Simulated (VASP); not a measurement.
The input files of a VASP run:

### POSCAR
```
C
1
    0.0000000000     1.7835000000     1.7835000000
    1.7835000000     0.0000000000     1.7835000000
    1.7835000000     1.7835000000     0.0000000000
C
2
Direct
 -0.0196243342   0.0196243342   0.0476590973
  0.2500000000   0.2500000000   0.2500000000
```

INCAR:
```
SYSTEM = C
PREC = Accurate
ENCUT = 520
EDIFF = 1E-6
NELM = 100
ALGO = Normal
LREAL = .FALSE.
LASPH = .TRUE.
ISMEAR = 0
SIGMA = 0.05
GGA = PE
LWAVE = .FALSE.
LCHARG = .FALSE.
ISIF = 3
IBRION = 1
NSW = 40
EDIFFG = -0.01
POTIM = 5.0
```

KPOINTS:
```
Automatic mesh
0
Gamma
10 10 10
0 0 0
```

POTCAR, in this order: C (PBE.64 set). Program: vasp_std.

Q: What happens when VASP runs on this input?

A: There is a fault: POTIM is too large for the ionic optimiser. VASP stops with an error: Orbital orthonormalization failed in the inversion of matrix LAPACK: Routine ZPOTRF failed! kpoint: 1 spin: 1 Possible solutions for this issue are: - Please check whether the atoms are too close to each other. - Decreasing POTIM might help during relaxations or MDs. - Deleting CHGCAR or WAVECAR if incompatible with the structure. - Try calculating without symmetrizing (ISYM = 0 or ISYM = -1). ----> I REFUSE TO CONTINUE WITH THIS SICK JOB ... BYE!!! <----

standard output:
```
...
DAV:  12     0.199960297045E+03   -0.52266E-02   -0.69125E-04  8064   0.779E-02    0.341E-03
DAV:  13     0.199959988237E+03   -0.30881E-03   -0.22838E-05 12096   0.142E-02    0.251E-03
DAV:  14     0.199959777889E+03   -0.21035E-03   -0.33061E-05  8064   0.172E-02    0.969E-04
DAV:  15     0.199959748648E+03   -0.29241E-04   -0.34070E-06  8064   0.549E-03    0.367E-04
DAV:  16     0.199959745802E+03   -0.28468E-05   -0.30177E-07  8064   0.166E-03    0.278E-04
DAV:  17     0.199959743050E+03   -0.27520E-05   -0.55891E-07  8064   0.228E-03    0.996E-05
DAV:  18     0.199959742577E+03   -0.47247E-06   -0.67634E-08  4032   0.804E-04
   8 F= 0.19995974E+03 E0= 0.19995974E+03  d E =0.190949E+03
 BRION: g(F)=  0.566E+00 g(S)=  0.600E+03 retain N=  2 mean eig= 0.08
 eig:   0.076  0.076
 bond charge predicted
       N       E                     dE             d eps       ncg     rms          rms(c)
DAV:   1     0.146088243155E+03   -0.53871E+02   -0.16506E+04  8064   0.264E+03BRMIX: very serious problems
 the old and the new charge density differ
 old charge density:     7.99717 new    8.00000
    0.331E+01
DAV:   2     0.643809865975E+02   -0.81707E+02   -0.20512E+03 12096   0.302E+02BRMIX: very serious problems
 the old and the new charge density differ
 old charge density:     8.00000 new    7.99991
    0.165E+01
DAV:   3     0.652629471241E+02    0.88196E+00   -0.49659E+01  9296   0.478E+01    0.950E+00
DAV:   4     0.638193880068E+02   -0.14436E+01   -0.20461E+00 10072   0.110E+01    0.199E+00
DAV:   5     0.632963628214E+02   -0.52303E+00   -0.37563E-01  9976   0.640E+00    0.630E-01
DAV:   6     0.633543747427E+02    0.58012E-01   -0.15954E-01  9576   0.257E+00    0.261E-01
DAV:   7     0.633435009135E+02   -0.10874E-01   -0.82117E-03 10936   0.781E-01    0.187E-01
DAV:   8     0.633348032374E+02   -0.86977E-02   -0.50838E-02 10400   0.117E+00    0.968E-02
DAV:   9     0.633282346971E+02   -0.65685E-02   -0.41194E-03  9512   0.413E-01    0.378E-02
DAV:  10     0.633275111803E+02   -0.72352E-03   -0.91412E-04 11528   0.281E-01    0.313E-02
DAV:  11     0.633263684190E+02   -0.11428E-02   -0.63577E-04  9568   0.243E-01    0.816E-03
DAV:  12     0.633263114666E+02   -0.56952E-04   -0.23941E-05 12840   0.545E-02    0.539E-03
DAV:  13     0.633262439543E+02   -0.67512E-04   -0.18882E-05  9216   0.557E-02    0.152E-03
DAV:  14     0.633262398590E+02   -0.40954E-05   -0.10869E-06 11784   0.869E-03    0.657E-04
DAV:  15     0.633262390413E+02   -0.81769E-06   -0.32927E-07  9056   0.856E-03
   9 F= 0.63326239E+02 E0= 0.63326874E+02  d E =-.136634E+03
 BRION: g(F)=  0.700E+01 g(S)=  0.178E+04 retain N=  1 mean eig= 0.08
 eig:   0.082
 bond charge predicted

 -----------------------------------------------------------------------------
|                                                                             |
|     EEEEEEE  RRRRRR   RRRRRR   OOOOOOO  RRRRRR      ###     ###     ###     |
|     E        R     R  R     R  O     O  R     R     ###     ###     ###     |
|     E        R     R  R     R  O     O  R     R     ###     ###     ###     |
|     EEEEE    RRRRRR   RRRRRR   O     O  RRRRRR       #       #       #      |
|     E        R   R    R   R    O     O  R   R                               |
|     E        R    R   R    R   O     O  R    R      ###     ###     ###     |
|     EEEEEEE  R     R  R     R  OOOOOOO  R     R     ###     ###     ###     |
|                                                                             |
|     Orbital orthonormalization failed in the inversion of matrix            |
|     LAPACK: Routine ZPOTRF failed! kpoint: 1 spin: 1                        |
|                                                                             |
|     Possible solutions for this issue are:                                  |
|     - Please check whether the atoms are too close to each other.           |
|     - Decreasing POTIM might help during relaxations or MDs.                |
|     - Deleting CHGCAR or WAVECAR if incompatible with the structure.        |
|     - Try calculating without symmetrizing (ISYM = 0 or ISYM = -1).         |
|                                                                             |
|       ---->  I REFUSE TO CONTINUE WITH THIS SICK JOB ... BYE!!! <----       |
|                                                                             |
 -----------------------------------------------------------------------------
```

To mend it, set IBRION = 2, remove POTIM.

The mended run (PBE GGA, plane waves, VASP's PBE PAW potentials (set 64)) converges, and its OSZICAR ends with
```
  10 F= -.18185651E+02 E0= -.18185651E+02  d E =-.466343E-04
```

The compound is C in the diamond structure. In the starting cell atoms are displaced from their ideal sites.
